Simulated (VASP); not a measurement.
Input:

```xyz
2
Lattice="0.0000 3.2819 3.2819 3.2819 0.0000 3.2819 3.2819 3.2819 0.0000" Properties=species:S:1:pos:R:3 pbc="T T T"
Te     3.2819     3.2819     3.0819
Pb     0.0000     0.0000     0.0000
```

These are PBE GGA, VASP's PBE PAW potentials (set 64) (plane waves; VASP) values and carry that method's errors. Settings: 480 eV cut-off, 6×6×6 Γ-centred mesh, Gaussian smearing of 0.050 eV, potentials Te Pb_d.

**Question.** Which forces act on the atoms, in eV/Å?

**Answer.** 
| atom | Fx | Fy | Fz |
|---|---|---|---|
| Te1 | 0.000 | 0.000 | 0.126 |
| Pb2 | 0.000 | 0.000 | -0.126 |

**Question.** Give the stress tensor in GPa (positive for a compressed cell).

**Answer.** 
```
0.06  0.00  0.00
0.00  0.06  0.00
0.00  0.00  1.36
```
The pressure is its mean diagonal, 0.49 GPa.

The compound is PbTe in the rock salt structure. This cell was strained or had an atom moved on purpose.
